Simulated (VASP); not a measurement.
# ZrTe3Pb (perovskite type (invented)) (Pm-3m) in VASP: notebook

ZrTe3Pb (perovskite type (invented)) is run at these levels: PBEsol; tasks: single point, relaxation of cell and atoms.

Everything below comes from runs of VASP 6.6.1. Logs are shortened: lines on timing, memory, paths and dates and some standing lists are left out, and cuts for length are marked.

## 1. The cell of the first run

The structure is cubic, space group Pm-3m (No. 221). Conventional cell: a = 5.536 Å, b = 5.536 Å, c = 5.536 Å, α = 90.00°, β = 90.00°, γ = 90.00°. Pb (site symmetry m-3m) has 12 Te at 3.91 Å and 8 Zr at 4.79 Å within 5.1 Å. Zr (site symmetry m-3m) has 6 Te at 2.77 Å within 3.6 Å. Te (site symmetry 4/mmm) has 2 Zr at 2.77 Å within 3.6 Å.

## 2. Single point, PBEsol

INCAR

```
PREC = Accurate
ENCUT = 520
EDIFF = 1E-6
ISMEAR = 0
SIGMA = 0.1
LREAL = False
LASPH = True
NELM = 60
ALGO = Normal
ISIF = 2
LWAVE = False
LCHARG = False
GGA = PS
NBANDS = 30
```

KPOINTS

```
Automatic mesh
0
Gamma
  6 6 6
```

POSCAR

```
ZrTe3Pb
1.0
    5.5361876583      0.0000000000      0.0000000000
    0.0000000000      5.5361876583      0.0000000000
    0.0000000000      0.0000000000      5.5361876583
Pb Zr Te
1 1 3
Direct
    0.0000000000      0.0000000000      0.0000000000
    0.5000000000      0.5000000000      0.5000000000
    0.5000000000      0.5000000000      0.0000000000
    0.5000000000      0.0000000000      0.5000000000
    0.0000000000      0.5000000000      0.5000000000
```

Potentials or basis: VASP PAW PBE potentials, release 64 (Pb_d, Zr_sv, Te).

Launch:

```sh
> cat potpaw_PBE.64/Pb_d/POTCAR potpaw_PBE.64/Zr_sv/POTCAR potpaw_PBE.64/Te/POTCAR > POTCAR
> mpirun -np 1 vasp_std > vasp.out
```

OUTCAR:

```text
PREC = Accurate
   ENCUT = 520
   EDIFF = 1E-6
   ISMEAR = 0
   LREAL = False
   LASPH = True
   NELM = 60
   ISIF = 2
   GGA = PS

 ion  position               nearest neighbor table
   1  0.000  0.000  0.000-
   2  0.500  0.500  0.500-   3 2.77   4 2.77   5 2.77   3 2.77   4 2.77   5 2.77
   3  0.500  0.500  0.000-   2 2.77   2 2.77
   4  0.500  0.000  0.500-   2 2.77   2 2.77
   5  0.000  0.500  0.500-   2 2.77   2 2.77

  LATTYP: Found a simple cubic cell.
 ALAT       =     5.5361876583

  Lattice vectors:

 A1 = (   5.5361876583,   0.0000000000,   0.0000000000)
 A2 = (   0.0000000000,   5.5361876583,   0.0000000000)
 A3 = (   0.0000000000,   0.0000000000,   5.5361876583)

Analysis of symmetry for initial positions (statically):
=====================================================================
 Subroutine PRICEL returns:
 Original cell was already a primitive cell.

 Routine SETGRP: Setting up the symmetry group for a
 simple cubic supercell.

 Subroutine GETGRP returns: Found 48 space group operations
 (whereof 48 operations were pure point group operations)
 out of a pool of 48 trial point group operations.

The static configuration has the point symmetry O_h .

Analysis of symmetry for dynamics (positions and initial velocities):
=====================================================================
 Subroutine PRICEL returns:
 Original cell was already a primitive cell.

 Routine SETGRP: Setting up the symmetry group for a
 simple cubic supercell.

 Subroutine GETGRP returns: Found 48 space group operations
 (whereof 48 operations were pure point group operations)
 out of a pool of 48 trial point group operations.

The dynamic configuration has the point symmetry O_h .

 Subroutine INISYM returns: Found 48 space group operations
 (whereof 48 operations are pure point group operations),
 and found     1 'primitive' translations

----------------------------------------------------------------------------------------

                                     Primitive cell

  volume of cell :     169.6807

  direct lattice vectors                    reciprocal lattice vectors
     5.536187658  0.000000000  0.000000000     0.180629715  0.000000000  0.000000000
     0.000000000  5.536187658  0.000000000     0.000000000  0.180629715  0.000000000
     0.000000000  0.000000000  5.536187658     0.000000000  0.000000000  0.180629715

  length of vectors
     5.536187658  5.536187658  5.536187658     0.180629715  0.180629715  0.180629715

  position of ions in fractional coordinates (direct lattice)
     0.000000000  0.000000000  0.000000000
     0.500000000  0.500000000  0.500000000
     0.500000000  0.500000000  0.000000000
     0.500000000  0.000000000  0.500000000
     0.000000000  0.500000000  0.500000000

  ion indices of the primitive-cell ions
   primitive index   ion index
                 1           1
                 2           2
                 3           3
                 4           4
                 5           5

----------------------------------------------------------------------------------------

 KPOINTS: Automatic mesh

Automatic generation of k-mesh.
 Grid dimensions read from file:
 generate k-points for:    6    6    6

 Generating k-lattice:

  Cartesian coordinates                     Fractional coordinates (reciprocal lattice)
     0.030104953  0.000000000  0.000000000     0.166666667  0.000000000  0.000000000
     0.000000000  0.030104953  0.000000000     0.000000000  0.166666667  0.000000000
     0.000000000  0.000000000  0.030104953     0.000000000  0.000000000  0.166666667

  Length of vectors
     0.030104953  0.030104953  0.030104953

  Shift w.r.t. Gamma in fractional coordinates (k-lattice)
     0.000000000  0.000000000  0.000000000

 Subroutine IBZKPT returns following result:
 ===========================================

 Found     20 irreducible k-points:

 Following reciprocal coordinates:
            Coordinates               Weight
  0.000000  0.000000  0.000000      1.000000
  0.166667  0.000000  0.000000      6.000000
  0.333333  0.000000  0.000000      6.000000
  0.500000  0.000000  0.000000      3.000000
  0.166667  0.166667  0.000000     12.000000
  0.333333  0.166667  0.000000     24.000000
[... 12 lines left out ...]
  0.500000  0.500000  0.333333      6.000000
  0.500000  0.500000  0.500000      1.000000
   k-points           NKPTS =     20   k-points in BZ     NKDIM =     20   number of bands    NBANDS=     30
   number of dos      NEDOS =    301   number of ions     NIONS =      5
   total plane-waves  NPLWV =  74088
   dimension x,y,z NGX =    42 NGY =   42 NGZ =   42
   dimension x,y,z NGXF=    84 NGYF=   84 NGZF=   84
   ions per type =               1   1   3
   NGX,Y,Z   is equivalent  to a cutoff of  12.61, 12.61, 12.61 a.u.
   NGXF,Y,Z  is equivalent  to a cutoff of  25.22, 25.22, 25.22 a.u.
 SYSTEM =  unknown system
   PREC   = accura    normal or accurate (medium, high low for compatibility)
   ISTART =      0    job   : 0-new  1-cont  2-samecut
   ICHARG =      2    charge: 1-file 2-atom 10-const
   ISPIN  =      1    spin polarized calculation?
   LNONCOLLINEAR =      F non collinear calculations
   LSORBIT =      F    spin-orbit coupling
   LASPH  =      T    aspherical Exc in radial PAW
   ENCUT  =  520.0 eV  38.22 Ry    6.18 a.u.  10.29 10.29 10.29*2*pi/ulx,y,z
   NELM   =     60;   NELMIN=  2; NELMDL= -5     # of ELM steps
   EDIFF  = 0.1E-05   stopping-criterion for ELM
   LREAL  =      F    real-space projection
   EDIFFG = 0.1E-04   stopping-criterion for IOM
   NSW    =      0    number of steps for IOM
   IBRION =     -1    ionic relax: 0-MD 1-quasi-New 2-CG
   NFREE  =      0    steps in history (QN), initial steepest desc. (CG)
   ISIF   =      2    stress and relaxation
   ISYM   =      2    0-nonsym 1-usesym 2-fastsym
   POTIM  = 0.5000    time-step for ionic-motion
   TEBEG  =    0.0;   TEEND  =   0.0 temperature during run
   PSTRESS=    0.0 pullay stress
   NELECT =      44.0000    total number of electrons
   NUPDOWN=      -1.0000    fix difference up-down
   EMIN   =  10.00;   EMAX   =-10.00  energy-range for DOS
   EFERMI =   0.00;   METHOD = LEGACY
   ISMEAR =     0;   SIGMA  =   0.10  broadening in eV -4-tet -1-fermi 0-gaus
   EFERMI_NEDOS =   21; number of points for ismear=-14 and -15
   IALGO  =     38    algorithm
   IMIX   =      4    mixing-type and parameters
     AMIX     =   0.40;   BMIX     =  1.00
     AMIX_MAG =   1.60;   BMIX_MAG =  1.00
  volume/ion in A,a.u.               =      33.94       229.01
  Fermi-wavevector in a.u.,A,eV,Ry     =   1.043955  1.972788 14.828188  1.089841
  Thomas-Fermi vector in A             =   2.178686
   LORBIT       =      0    0 simple, 1 ext, 2 COOP (PROOUT), +10 PAW based schemes
   GGA     = PS    functional components
   LHFCALC =     F    Hartree Fock is set to
   AEXX    =    0.0000 exact exchange contribution
   IVDW    =     0    specifies the selected vdW correction
   LEPSILON=     F    determine dielectric tensor
   LRPA    =     F    only Hartree local field effects (RPA)
 non-spin polarized calculation
 Gauss-broadening in eV      SIGMA  =   0.10
  energy-cutoff  :      520.00
  volume of cell :      169.68
 maximum number of plane-waves:      4632
 NGX is ok and might be reduce to    42
   NGX = 21   NGY = 21   NGZ = 21

 number of electron      43.9999997 magnetization

 Free energy of the ion-electron system (eV)
  ---------------------------------------------------
  ext. energy  EPLUGINS =         0.00000000
  ---------------------------------------------------
  free energy    TOTEN  =       -24.67811046 eV

  energy without entropy =      -24.66286554  energy(sigma->0) =      -24.67048800

 E-fermi :   5.6364     XC(G=0):  -9.2953

 val. band max:        5.5428167765   @ k =   0.5000   0.0000   0.0000
 cond. band min:       5.6833002289   @ k =   0.3333   0.1667   0.1667
 fundamental gap:      0.1404834524
 Fermi energy:         5.6364406396

 k-point     1 :       0.0000    0.0000    0.0000
  band No.  band energies     occupation
      1     -43.8106      2.00000
      2     -21.9409      2.00000
      3     -21.9409      2.00000
      4     -21.9409      2.00000
      5     -12.4424      2.00000
      6     -12.4424      2.00000
[... 22 lines left out ...]
     29       7.8203      0.00000
     30       7.8203      0.00000

 k-point     2 :       0.1667    0.0000    0.0000
  band No.  band energies     occupation
      1     -43.8107      2.00000
      2     -21.9408      2.00000
      3     -21.9408      2.00000
      4     -21.9408      2.00000
      5     -12.4423      2.00000
      6     -12.4419      2.00000
[... 22 lines left out ...]
     29       7.5931      0.00000
     30       8.2050      0.00000

 k-point     3 :       0.3333    0.0000    0.0000
  band No.  band energies     occupation
      1     -43.8109      2.00000
      2     -21.9407      2.00000
      3     -21.9405      2.00000
      4     -21.9405      2.00000
      5     -12.4421      2.00000
      6     -12.4410      2.00000
[... 22 lines left out ...]
     29       7.5948      0.00000
     30       8.5615      0.00000

 k-point     4 :       0.5000    0.0000    0.0000
  band No.  band energies     occupation
      1     -43.8109      2.00000
      2     -21.9406      2.00000
      3     -21.9403      2.00000
      4     -21.9403      2.00000
      5     -12.4420      2.00000
      6     -12.4405      2.00000
[... 484 lines left out ...]
     29      10.2235      0.00000
     30      10.5353      0.00000

 k-point    19 :       0.5000    0.5000    0.3333
  band No.  band energies     occupation
      1     -43.8116      2.00000
      2     -21.9396      2.00000
      3     -21.9396      2.00000
      4     -21.9395      2.00000
      5     -12.4402      2.00000
      6     -12.4399      2.00000
[... 22 lines left out ...]
     29      10.0984      0.00000
     30      10.9216      0.00000

 k-point    20 :       0.5000    0.5000    0.5000
  band No.  band energies     occupation
      1     -43.8116      2.00000
      2     -21.9394      2.00000
      3     -21.9394      2.00000
      4     -21.9394      2.00000
      5     -12.4402      2.00000
      6     -12.4402      2.00000
[... 22 lines left out ...]
     29      10.4156      0.00000
     30      10.4156      0.00000

------------------------ aborting loop because EDIFF is reached ----------------------------------------

  FORCE on cell =-STRESS in cart. coord.  units (eV):
  Direction    XX          YY          ZZ          XY          YZ          ZX
  --------------------------------------------------------------------------------------
  -------------------------------------------------------------------------------------
  Total        0.0020118      0.0020118      0.0020118      0.0000000      0.0000000     -0.0000000
  in kB        0.0189961      0.0189961      0.0189961      0.0000000      0.0000000     -0.0000000
  external PRESSURE =       0.0189961 kB  Pullay stress =       0.0000000 kB

 VOLUME and BASIS-vectors are now :
 -----------------------------------------------------------------------------
  energy-cutoff  :      520.00
  volume of cell :      169.68
      direct lattice vectors                 reciprocal lattice vectors
     5.536187658  0.000000000  0.000000000     0.180629715  0.000000000  0.000000000
     0.000000000  5.536187658  0.000000000     0.000000000  0.180629715  0.000000000
     0.000000000  0.000000000  5.536187658     0.000000000  0.000000000  0.180629715

 POSITION                                       TOTAL-FORCE (eV/Angst)
 -----------------------------------------------------------------------------------
      0.00000      0.00000      0.00000         0.000000      0.000000      0.000000
      2.76809      2.76809      2.76809         0.000000      0.000000      0.000000
      2.76809      2.76809      0.00000         0.000000      0.000000      0.000000
      2.76809      0.00000      2.76809         0.000000      0.000000      0.000000
      0.00000      2.76809      2.76809         0.000000      0.000000      0.000000
 -----------------------------------------------------------------------------------
    total drift:                                0.000000     -0.000000     -0.000000

  FREE ENERGIE OF THE ION-ELECTRON SYSTEM (eV)
  ---------------------------------------------------
  free  energy   TOTEN  =       -24.6781104575 eV

  energy  without entropy=      -24.6628655441  energy(sigma->0) =      -24.67048800
```

It took 58 s on 1 thread of AMD EPYC 9R45 (Zen 5), shared host; peak memory 0.29 GiB.

What came out:

* Free energy: -24.6781 eV
* Pressure: 0.0 GPa
* Band gap on the k mesh: zero (bands 22 and 23 overlap by 0.51 eV)

Caveat: the PAW data sets were made with another functional, which shifts forces and pressure a little; spin-orbit coupling is left out, which moves the levels of the heavy elements.

## 3. Relaxation of cell and atoms, PBEsol

This run uses another cell than the first one, of 40.25 Å³/atom.

INCAR

```
SYSTEM = ZrTe3Pb
PREC = Accurate
ENCUT = 600
EDIFF = 1E-6
ISMEAR = 0
SIGMA = 0.1
LREAL = .False.
LASPH = .True.
NELM = 80
ALGO = Normal
ISIF = 3
LWAVE = .False.
LCHARG = .False.
GGA = PS
IBRION = 2
NSW = 100
EDIFFG = -0.005
```

KPOINTS

```
Automatic mesh
0
Gamma
  6 6 6
  0 0 0
```

POSCAR, as its differences from that of step 2:

```diff
@@ -2,5 +2,5 @@
 1.0
-    5.5361876583      0.0000000000      0.0000000000
-    0.0000000000      5.5361876583      0.0000000000
-    0.0000000000      0.0000000000      5.5361876583
+    5.8600000000      0.0000000000      0.0000000000
+    0.0000000000      5.8600000000      0.0000000000
+    0.0000000000      0.0000000000      5.8600000000
 Pb Zr Te
```

Potentials or basis: VASP PAW PBE potentials, release 64 (Pb_d, Zr_sv, Te).

Launch:

```sh
> cat potpaw_PBE.64/Pb_d/POTCAR potpaw_PBE.64/Zr_sv/POTCAR potpaw_PBE.64/Te/POTCAR > POTCAR
> mpirun -np 1 vasp_std > vasp.out
```

OUTCAR:

```text
SYSTEM = ZrTe3Pb
   PREC = Accurate
   ENCUT = 600
   EDIFF = 1E-6
   ISMEAR = 0
   LREAL = .False.
   LASPH = .True.
   NELM = 80
   ISIF = 3
   GGA = PS
   IBRION = 2
   NSW = 100
   EDIFFG = -0.005

 ion  position               nearest neighbor table
   1  0.000  0.000  0.000-
   2  0.500  0.500  0.500-   3 2.93   4 2.93   5 2.93   3 2.93   4 2.93   5 2.93
   3  0.500  0.500  0.000-   2 2.93   2 2.93
   4  0.500  0.000  0.500-   2 2.93   2 2.93
   5  0.000  0.500  0.500-   2 2.93   2 2.93

  LATTYP: Found a simple cubic cell.
 ALAT       =     5.8600000000

  Lattice vectors:

 A1 = (   5.8600000000,   0.0000000000,   0.0000000000)
 A2 = (   0.0000000000,   5.8600000000,   0.0000000000)
 A3 = (   0.0000000000,   0.0000000000,   5.8600000000)

Analysis of symmetry for initial positions (statically):
[... 180 lines left out ...]
 val. band max:        4.0451309994   @ k =   0.3333   0.0000   0.0000
 cond. band min:       4.0528697611   @ k =   0.5000   0.0000   0.0000
 fundamental gap:      0.0077387616
 Fermi energy:         4.0455666822

 k-point     1 :       0.0000    0.0000    0.0000
  band No.  band energies     occupation
      1     -46.0260      2.00000
      2     -24.0362      2.00000
      3     -24.0362      2.00000
      4     -24.0362      2.00000
      5     -14.2647      2.00000
      6     -14.2647      2.00000
[... 646 lines left out ...]
--------------------------------------- Ionic step        3  -------------------------------------------

 number of electron      44.0000002 magnetization

 Free energy of the ion-electron system (eV)
  ---------------------------------------------------
  ext. energy  EPLUGINS =         0.00000000
  ---------------------------------------------------
  free energy    TOTEN  =       -24.67981378 eV

  energy without entropy =      -24.66456015  energy(sigma->0) =      -24.67218696

 E-fermi :   5.6324     XC(G=0):  -9.2937

 val. band max:        5.5392181827   @ k =   0.5000   0.0000   0.0000
 cond. band min:       5.6792412675   @ k =   0.3333   0.1667   0.1667
 fundamental gap:      0.1400230848
 Fermi energy:         5.6323779006

 k-point     1 :       0.0000    0.0000    0.0000
  band No.  band energies     occupation
      1     -43.8166      2.00000
      2     -21.9466      2.00000
      3     -21.9466      2.00000
      4     -21.9466      2.00000
      5     -12.4475      2.00000
      6     -12.4475      2.00000
[... 601 lines left out ...]
  FREE ENERGIE OF THE ION-ELECTRON SYSTEM (eV)
  ---------------------------------------------------
  free  energy   TOTEN  =       -24.6798137781 eV

  energy  without entropy=      -24.6645601460  energy(sigma->0) =      -24.67218696

 reached required accuracy - stopping structural energy minimisation
```

CONTCAR:

```text
ZrTe3Pb
   1.00000000000000
     5.5369065392908032    0.0000000000000000   -0.0000000000000000
    -0.0000000000000000    5.5369065392908032    0.0000000000000000
    -0.0000000000000000    0.0000000000000000    5.5369065392908032
  Pb              Zr              Te
     1     1     3
Direct
     0.0000000000000000    0.0000000000000000    0.0000000000000000
     0.5000000000000000    0.5000000000000000    0.5000000000000000
     0.5000000000000000    0.5000000000000000    0.0000000000000000
     0.5000000000000000    0.0000000000000000    0.5000000000000000
     0.0000000000000000    0.5000000000000000    0.5000000000000000

  0.00000000E+00  0.00000000E+00  0.00000000E+00
  0.00000000E+00  0.00000000E+00  0.00000000E+00
  0.00000000E+00  0.00000000E+00  0.00000000E+00
  0.00000000E+00  0.00000000E+00  0.00000000E+00
  0.00000000E+00  0.00000000E+00  0.00000000E+00
```

Run time: 3.5 min. Hardware: 1 thread of AMD EPYC 9R45 (Zen 5), shared host; peak memory 0.4 GiB.

What came out:

| Item | Value |
| --- | --- |
| Free energy | -24.6798 eV |
| Relaxed volume | 33.95 Å³/atom |
| Relaxed cell | a = 5.537 Å, b = 5.537 Å, c = 5.537 Å, α = 90.00°, β = 90.00°, γ = 90.00° |
| Space group after relaxing (to 0.1 Å) | Pm-3m (No. 221) |
| Energy gained by relaxing | 137.1 meV/atom |
| Ionic steps | 3 |
| Pressure after relaxing | 0.0 GPa |
| Band gap on the k mesh | zero (bands 22 and 23 overlap by 0.51 eV) |

The path:
| step | energy change (eV) | largest force (eV/Å) | pressure (GPa) | volume (Å³) |
| --- | --- | --- | --- | --- |
| 1 | 0.0000 | 0.0000 | -5.99 | 201.23 |
| 2 | -0.5965 | 0.0000 | 3.24 | 160.53 |
| 3 | -0.6853 | 0.0000 | 0.01 | 169.75 |

Final structure:
```
Pb Zr Te
1.0
     5.53691    0.00000    0.00000
     0.00000    5.53691    0.00000
     0.00000    0.00000    5.53691
Pb Zr Te
1 1 3
Direct
  0.00000 0.00000 0.00000
  0.50000 0.50000 0.50000
  0.50000 0.50000 0.00000
  0.50000 0.00000 0.50000
  0.00000 0.50000 0.50000
```

Caveat: the volume moved by over 15 % at a fixed basis, so the end points are rough; the PAW data sets were made with another functional, which shifts forces and pressure a little; spin-orbit coupling is left out, which moves the levels of the heavy elements.
